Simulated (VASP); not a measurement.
A convergence study with VASP on YSi (space group Pm): a few settings are varied, all else stays as given below, so the limit is that of these other settings. The cell's lengths are 1 % over those of the tabulated start and one atom is moved, so it is off equilibrium.

```
CELL_PARAMETERS angstrom
      2.16473    -5.33661     0.00000
      2.16473     5.33661     0.00000
      0.00000     0.00000     3.87199
ATOMIC_POSITIONS crystal
  Y  0.14063 0.85937 0.25000
  Y  0.85937 0.14063 0.75000
  Si 0.42448 0.57552 0.25000
  Si 0.58952 0.43848 0.75000
```

Computed with PBEsol GGA, VASP's PBE PAW potentials (set 64) (plane waves; VASP). The last row used: LREAL = Auto, 600 eV cut-off, 7×7×7 Γ-centred mesh, first-order Methfessel-Paxton smearing of 0.10 eV, potentials Y_sv Si.

| setting | E (eV/atom) | pressure (GPa) | largest force (eV/Å) | plane waves |
|---|---|---|---|---|
| ENCUT = 300, LREAL = .FALSE., PREC = Normal | -7.1811 | -5.19 | 0.326 | 1071 |
| ENCUT = 400, LREAL = .FALSE., PREC = Normal | -7.1834 | -5.07 | 0.327 | 1640 |
| ENCUT = 500, LREAL = .FALSE., PREC = Normal | -7.1836 | -5.05 | 0.327 | 2298 |
| ENCUT = 600, LREAL = .FALSE., PREC = Normal | -7.1837 | -5.04 | 0.327 | 3010 |
| ENCUT = 300, LREAL = .FALSE., PREC = Accurate | -7.1811 | -5.19 | 0.326 | 1071 |
| ENCUT = 400, LREAL = .FALSE., PREC = Accurate | -7.1834 | -5.07 | 0.327 | 1640 |
| ENCUT = 500, LREAL = .FALSE., PREC = Accurate | -7.1836 | -5.05 | 0.327 | 2298 |
| ENCUT = 600, LREAL = .FALSE., PREC = Accurate | -7.1837 | -5.04 | 0.327 | 3010 |
| ENCUT = 300, LREAL = Auto, PREC = Normal | -7.1818 | -5.19 | 0.326 | 1071 |
| ENCUT = 400, LREAL = Auto, PREC = Normal | -7.1834 | -5.08 | 0.325 | 1640 |
| ENCUT = 500, LREAL = Auto, PREC = Normal | -7.1837 | -5.04 | 0.328 | 2298 |
| ENCUT = 600, LREAL = Auto, PREC = Normal | -7.1837 | -5.02 | 0.326 | 3010 |
| ENCUT = 300, LREAL = Auto, PREC = Accurate | -7.1813 | -5.19 | 0.326 | 1071 |
| ENCUT = 400, LREAL = Auto, PREC = Accurate | -7.1836 | -5.07 | 0.328 | 1640 |
| ENCUT = 500, LREAL = Auto, PREC = Accurate | -7.1838 | -5.05 | 0.327 | 2298 |
| ENCUT = 600, LREAL = Auto, PREC = Accurate | -7.1838 | -5.05 | 0.330 | 3010 |

At each cut-off, the energies with LREAL = Auto stay within 1 meV/atom of those with LREAL = .FALSE.

Left out are rungs that failed or repeat a setting and relaxations that didn't move; long series are thinned to 24 rows.

The structure comes from a computed database's YSi entry (space group no. 63); how it stands against other phases isn't given here. The cell was not relaxed at this level, it is distorted from the ideal structure.
